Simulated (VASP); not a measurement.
**MnP (relaxed from the CsCl type structure, space group Pm-3m): computed properties**

Calculation: PBE GGA, VASP's PBE PAW potentials (set 64) (plane waves; VASP).

```json
{
  "space_group": "Pm-3m (221)",
  "cell": "a = 2.7709 Å, b = 2.7709 Å, c = 2.7709 Å, α = 90.00°, β = 90.00°, γ = 90.00°",
  "volume_per_atom": "10.64 Å³/atom",
  "band gap (over mesh and band path)": "none (metal, semimetal or under 0.01 eV)",
  "density": "6.71 g/cm³"
}
```

Space group Pm-3m (No. 221); a = 2.7709 Å, b = 2.7709 Å, c = 2.7709 Å, α = 90.00°, β = 90.00°, γ = 90.00°

```json
[
 {"atom": "Mn", "site": "1a", "symmetry": "m-3m", "x": "0.0000", "y": "0.0000", "z": "0.0000"},
 {"atom": "P", "site": "1b", "symmetry": "m-3m", "x": "0.5000", "y": "0.5000", "z": "0.5000"}
]
```

The structure was generated: MnP was put into the CsCl type type (Pm-3m), which need not be its known phase. It was relaxed first, which changed the volume by -35 %. Symmetry was kept, so distortions that lower it aren't found. No magnetic moments were set: a magnetic state, which could be lower in energy and larger in volume, wasn't looked for.
